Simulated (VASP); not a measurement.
# In2SeS (an interface model) in VASP: single point with PBEsol+D3(BJ)

Aim: the single point of In2SeS (an interface model) with PBEsol+D3(BJ).

All numbers are computed with VASP 6.6.1; they aren't measurements. Logs are shortened: lines on timing, memory, paths and dates and some standing lists are left out, and cuts for length are marked.

## Step 1: The crystal as given

The cell holds a interface, 8 atoms: a = 3.877 Å, b = 3.877 Å, c = 28.760 Å, α = 90.00°, β = 90.00°, γ = 120.00°.

The cell was built by a generator and needn't be a form met in nature.

## Step 2: Single point, PBEsol+D3(BJ)

File INCAR:

```
PREC     = Accurate       # precision mode
ENCUT    = 520            # plane-wave cutoff, eV
EDIFF    = 1E-6           # SCF threshold, eV
ISMEAR   = 0              # smearing method
SIGMA    = 0.04           # smearing width, eV
LREAL    = F              # projectors in reciprocal space
LASPH    = T              # aspherical terms in the spheres
NELM     = 100            # most SCF steps
ALGO     = Fast           # electronic algorithm
ISIF     = 2              # what is computed and relaxed
LWAVE    = F              # write WAVECAR
LCHARG   = T              # write CHGCAR
LDIPOL   = T            
IDIPOL   = 3            
DIPOL    = 0.5 0.5 0.501
GGA      = PS             # functional
IVDW     = 12             # dispersion correction
LELF     = T              # ELF
LVHAR    = T            
LVACPOTAV= T            
NBANDS   = 48             # bands
```

File KPOINTS:

```
Automatic mesh
0
Gamma
  12 12 1
```

File POSCAR:

```
In2SeS
1.0
    3.8774096402      0.0000000000      0.0000000000
   -1.9387048201      3.3579352493      0.0000000000
    0.0000000000      0.0000000000     28.7600000000
Se In S
2 4 2
Direct
    0.6666666667      0.3333333333      0.2672587486
    0.6666666667      0.3333333333      0.4558015949
    0.3333333333      0.6666666667      0.3138796955
    0.3333333333      0.6666666667      0.4093936408
    0.6666666667      0.3333333333      0.5931315908
    0.6666666667      0.3333333333      0.6891692963
    0.3333333333      0.6666666667      0.5529686535
    0.3333333333      0.6666666667      0.7295233441
```

Potentials or basis: VASP PAW PBE potentials, release 64 (Se, In_d, S).

The run is started by

```bash
> cat potpaw_PBE.64/Se/POTCAR potpaw_PBE.64/In_d/POTCAR potpaw_PBE.64/S/POTCAR > POTCAR
> mpirun -np 1 vasp_std > vasp.out
```

OUTCAR:

```text
PREC = Accurate
   ENCUT = 520
   EDIFF = 1E-6
   ISMEAR = 0
   LREAL = F
   LASPH = T
   NELM = 100
   ISIF = 2
   GGA = PS
   IVDW = 12
 IVDW          = 12

 ion  position               nearest neighbor table
   1  0.667  0.333  0.267-   3 2.61   3 2.61   3 2.61
   2  0.667  0.333  0.456-   4 2.61   4 2.61   4 2.61
   3  0.333  0.667  0.314-   1 2.61   1 2.61   1 2.61   4 2.75
   4  0.333  0.667  0.409-   2 2.61   2 2.61   2 2.61   3 2.75
   5  0.667  0.333  0.593-   7 2.52   7 2.52   7 2.52   6 2.76
   6  0.667  0.333  0.689-   8 2.52   8 2.52   8 2.52   5 2.76
   7  0.333  0.667  0.553-   5 2.52   5 2.52   5 2.52
   8  0.333  0.667  0.730-   6 2.52   6 2.52   6 2.52

  LATTYP: Found a hexagonal cell.
 ALAT       =     3.8774096402
 C/A-ratio  =     7.4173230762

  Lattice vectors:

 A1 = (   3.8774096402,   0.0000000000,   0.0000000000)
 A2 = (  -1.9387048201,   3.3579352493,   0.0000000000)
 A3 = (   0.0000000000,   0.0000000000,  28.7600000000)

Analysis of symmetry for initial positions (statically):
=====================================================================
 Subroutine PRICEL returns:
 Original cell was already a primitive cell.

 Routine SETGRP: Setting up the symmetry group for a
 hexagonal supercell.

 Subroutine GETGRP returns: Found  6 space group operations
 (whereof  6 operations were pure point group operations)
 out of a pool of 24 trial point group operations.

The static configuration has the point symmetry C_3v.

Analysis of symmetry for dynamics (positions and initial velocities):
=====================================================================
 Subroutine PRICEL returns:
 Original cell was already a primitive cell.

 Routine SETGRP: Setting up the symmetry group for a
 hexagonal supercell.

 Subroutine GETGRP returns: Found  6 space group operations
 (whereof  6 operations were pure point group operations)
 out of a pool of 24 trial point group operations.

The dynamic configuration has the point symmetry C_3v.

 Subroutine INISYM returns: Found  6 space group operations
 (whereof  6 operations are pure point group operations),
 and found     1 'primitive' translations

----------------------------------------------------------------------------------------

                                     Primitive cell

  volume of cell :     374.4578

  direct lattice vectors                    reciprocal lattice vectors
     3.877409640  0.000000000  0.000000000     0.257904140  0.148901025  0.000000000
    -1.938704820  3.357935249  0.000000000     0.000000000  0.297802050  0.000000000
     0.000000000  0.000000000 28.760000000     0.000000000  0.000000000  0.034770515

  length of vectors
     3.877409640  3.877409640 28.760000000     0.297802050  0.297802050  0.034770515

  position of ions in fractional coordinates (direct lattice)
     0.666666667  0.333333333  0.267258749
     0.666666667  0.333333333  0.455801595
     0.333333333  0.666666667  0.313879695
     0.333333333  0.666666667  0.409393641
     0.666666667  0.333333333  0.593131591
     0.666666667  0.333333333  0.689169296
     0.333333333  0.666666667  0.552968654
     0.333333333  0.666666667  0.729523344

  ion indices of the primitive-cell ions
   primitive index   ion index
                 1           1
                 2           2
                 3           3
                 4           4
                 5           5
                 6           6
                 7           7
                 8           8

----------------------------------------------------------------------------------------

 KPOINTS: Automatic mesh

Automatic generation of k-mesh.
 Grid dimensions read from file:
 generate k-points for:   12   12    1

 Generating k-lattice:

  Cartesian coordinates                     Fractional coordinates (reciprocal lattice)
     0.021492012  0.012408419  0.000000000     0.083333333 -0.000000000  0.000000000
     0.000000000  0.024816837  0.000000000     0.000000000  0.083333333  0.000000000
     0.000000000  0.000000000  0.034770515     0.000000000  0.000000000  1.000000000

  Length of vectors
     0.024816837  0.024816837  0.034770515

  Shift w.r.t. Gamma in fractional coordinates (k-lattice)
     0.000000000  0.000000000  0.000000000

 Subroutine IBZKPT returns following result:
 ===========================================

 Found     19 irreducible k-points:

 Following reciprocal coordinates:
            Coordinates               Weight
  0.000000  0.000000  0.000000      1.000000
  0.083333 -0.000000  0.000000      6.000000
  0.166667 -0.000000  0.000000      6.000000
  0.250000  0.000000  0.000000      6.000000
  0.333333  0.000000  0.000000      6.000000
  0.416667  0.000000  0.000000      6.000000
[... 11 lines left out ...]
  0.333333  0.250000  0.000000     12.000000
  0.333333  0.333333  0.000000      2.000000
   k-points           NKPTS =     19   k-points in BZ     NKDIM =     19   number of bands    NBANDS=     48
   number of dos      NEDOS =    301   number of ions     NIONS =      8
   total plane-waves  NPLWV = 194400
   dimension x,y,z NGX =    30 NGY =   30 NGZ =  216
   dimension x,y,z NGXF=    60 NGYF=   60 NGZF=  432
   ions per type =               2   4   2
   NGX,Y,Z   is equivalent  to a cutoff of  12.86, 12.86, 12.49 a.u.
   NGXF,Y,Z  is equivalent  to a cutoff of  25.73, 25.73, 24.97 a.u.
 SYSTEM =  unknown system
   PREC   = accura    normal or accurate (medium, high low for compatibility)
   ISTART =      0    job   : 0-new  1-cont  2-samecut
   ICHARG =      2    charge: 1-file 2-atom 10-const
   ISPIN  =      1    spin polarized calculation?
   LNONCOLLINEAR =      F non collinear calculations
   LSORBIT =      F    spin-orbit coupling
   LASPH  =      T    aspherical Exc in radial PAW
   ENCUT  =  520.0 eV  38.22 Ry    6.18 a.u.   7.21  7.21 53.47*2*pi/ulx,y,z
   NELM   =    100;   NELMIN=  2; NELMDL= -5     # of ELM steps
   EDIFF  = 0.1E-05   stopping-criterion for ELM
[... 8 lines left out ...]
   TEBEG  =    0.0;   TEEND  =   0.0 temperature during run
   PSTRESS=    0.0 pullay stress
   NELECT =      76.0000    total number of electrons
   NUPDOWN=      -1.0000    fix difference up-down
   EMIN   =  10.00;   EMAX   =-10.00  energy-range for DOS
   EFERMI =   0.00;   METHOD = LEGACY
   ISMEAR =     0;   SIGMA  =   0.04  broadening in eV -4-tet -1-fermi 0-gaus
   EFERMI_NEDOS =   21; number of points for ismear=-14 and -15
   IALGO  =     68    algorithm
   IMIX   =      4    mixing-type and parameters
     AMIX     =   0.40;   BMIX     =  1.00
     AMIX_MAG =   1.60;   BMIX_MAG =  1.00
  volume/ion in A,a.u.               =      46.81       315.87
  Fermi-wavevector in a.u.,A,eV,Ry     =   0.962081  1.818070 12.593556  0.925600
  Thomas-Fermi vector in A             =   2.091509
   LORBIT       =      0    0 simple, 1 ext, 2 COOP (PROOUT), +10 PAW based schemes
   GGA     = PS    functional components
   LHFCALC =     F    Hartree Fock is set to
   AEXX    =    0.0000 exact exchange contribution
   IVDW    =    12    specifies the selected vdW correction
   LEPSILON=     F    determine dielectric tensor
   LRPA    =     F    only Hartree local field effects (RPA)
 non-spin polarized calculation
 RMM-DIIS sequential band-by-band and
 Gauss-broadening in eV      SIGMA  =   0.04
  energy-cutoff  :      520.00
  volume of cell :      374.46
 maximum number of plane-waves:     10115
 NGX is ok and might be reduce to    30
   NGX = 15   NGY = 15   NGZ =107

 dipolmoment           0.000000      0.000000     -0.002065 electrons x Angstroem

 number of electron      76.0000024 magnetization

 dipolmoment           0.000000      0.000000      0.005902 electrons x Angstroem

 Free energy of the ion-electron system (eV)
  ---------------------------------------------------
  ext. energy  EPLUGINS =         0.00000000
  ---------------------------------------------------
  free energy    TOTEN  =       -32.29347817 eV

  energy without entropy =      -32.29347817  energy(sigma->0) =      -32.29347817

 E-fermi :   0.0575     XC(G=0):  -5.6522

 val. band max:       -0.1508664966   @ k =   0.0833   0.0833   0.0000
 cond. band min:       1.1342560371   @ k =   0.0000   0.0000   0.0000
 fundamental gap:      1.2851225337
 Fermi energy:         0.0575243076

 k-point     1 :       0.0000    0.0000    0.0000
  band No.  band energies     occupation
      1     -14.5525      2.00000
      2     -14.3314      2.00000
      3     -14.3314      2.00000
      4     -14.3126      2.00000
      5     -14.2430      2.00000
      6     -14.2430      2.00000
[... 40 lines left out ...]
     47       5.3391      0.00000
     48       5.4302      0.00000

 k-point     2 :       0.0833   -0.0000    0.0000
  band No.  band energies     occupation
      1     -14.5546      2.00000
      2     -14.3618      2.00000
      3     -14.3284      2.00000
      4     -14.3124      2.00000
      5     -14.2943      2.00000
      6     -14.2365      2.00000
[... 40 lines left out ...]
     47       5.4181      0.00000
     48       5.4934      0.00000

 k-point     3 :       0.1667   -0.0000    0.0000
  band No.  band energies     occupation
      1     -14.5704      2.00000
      2     -14.4208      2.00000
      3     -14.3876      2.00000
      4     -14.3221      2.00000
      5     -14.3221      2.00000
      6     -14.2212      2.00000
[... 40 lines left out ...]
     47       5.2762      0.00000
     48       5.3126      0.00000

 k-point     4 :       0.2500    0.0000    0.0000
  band No.  band energies     occupation
      1     -14.6173      2.00000
      2     -14.4872      2.00000
      3     -14.4441      2.00000
      4     -14.3745      2.00000
      5     -14.3174      2.00000
      6     -14.2545      2.00000
[... 703 lines left out ...]
     47       5.4747      0.00000
     48       5.9409      0.00000

 k-point    18 :       0.3333    0.2500    0.0000
  band No.  band energies     occupation
      1     -14.7257      2.00000
      2     -14.6227      2.00000
      3     -14.4980      2.00000
      4     -14.4426      2.00000
      5     -14.3842      2.00000
      6     -14.3437      2.00000
[... 40 lines left out ...]
     47       5.6123      0.00000
     48       6.1241      0.00000

 k-point    19 :       0.3333    0.3333    0.0000
  band No.  band energies     occupation
      1     -14.7280      2.00000
      2     -14.6269      2.00000
      3     -14.5007      2.00000
      4     -14.4417      2.00000
      5     -14.3885      2.00000
      6     -14.3483      2.00000
[... 40 lines left out ...]
     47       5.9927      0.00000
     48       6.5620      0.00000

------------------------ aborting loop because EDIFF is reached ----------------------------------------

 Edisp (eV)   -1.96942

 E8    (eV) :    -1.3476

  FORCE on cell =-STRESS in cart. coord.  units (eV):
  Direction    XX          YY          ZZ          XY          YZ          ZX
  --------------------------------------------------------------------------------------
  -------------------------------------------------------------------------------------
  Total       0.07140     0.07140     0.01024     0.00000     0.00000     0.00000
  in kB       0.30549     0.30549     0.04382     0.00000     0.00000     0.00000
  external pressure =        0.22 kB  Pullay stress =        0.00 kB

 VOLUME and BASIS-vectors are now :
 -----------------------------------------------------------------------------
  energy-cutoff  :      520.00
  volume of cell :      374.46
      direct lattice vectors                 reciprocal lattice vectors
     3.877409640  0.000000000  0.000000000     0.257904140  0.148901025  0.000000000
    -1.938704820  3.357935249  0.000000000     0.000000000  0.297802050  0.000000000
     0.000000000  0.000000000 28.760000000     0.000000000  0.000000000  0.034770515

 POSITION                                       TOTAL-FORCE (eV/Angst)
 -----------------------------------------------------------------------------------
      1.93870      1.11931      7.68636         0.000000      0.000000     -0.021063
      1.93870      1.11931     13.10885         0.000000      0.000000      0.019773
     -0.00000      2.23862      9.02718         0.000000      0.000000      0.018980
     -0.00000      2.23862     11.77416        -0.000000     -0.000000     -0.020199
      1.93870      1.11931     17.05846        -0.000000      0.000000      0.010118
      1.93870      1.11931     19.82051        -0.000000      0.000000     -0.008104
     -0.00000      2.23862     15.90338         0.000000     -0.000000     -0.007357
     -0.00000      2.23862     20.98109         0.000000     -0.000000      0.007852
 -----------------------------------------------------------------------------------
    total drift:                                0.000001      0.000000      0.001497

  FREE ENERGIE OF THE ION-ELECTRON SYSTEM (eV)
  ---------------------------------------------------
  free  energy   TOTEN  =       -34.2628934143 eV

  energy  without entropy=      -34.2628934143  energy(sigma->0) =      -34.26289341

 vacuum level on the upper side and lower side of the slab         5.759         5.678
```

It took 12 min on 1 thread of Intel Xeon Platinum 8488C (Sapphire Rapids), shared host; peak memory 0.61 GiB.

What came out:

* Free energy: -34.2629 eV
* Largest force: 0.021 eV/Å
* Band gap on the k mesh: 1.29 eV, indirect (least direct gap 1.36 eV)
* Dispersion energy per atom: -0.246 eV
* Ionisation potential of the upper face: 5.91 eV

Forces on the atoms (eV/Å):
```
Se   0.000  0.000 -0.021
Se   0.000  0.000  0.020
In   0.000  0.000  0.019
In   0.000  0.000 -0.020
In   0.000  0.000  0.010
In   0.000  0.000 -0.008
S    0.000  0.000 -0.007
S    0.000  0.000  0.008
```

Caveat: the PAW data sets were made with another functional, which shifts forces and pressure a little; spin-orbit coupling is left out, which moves the levels of the heavy elements.
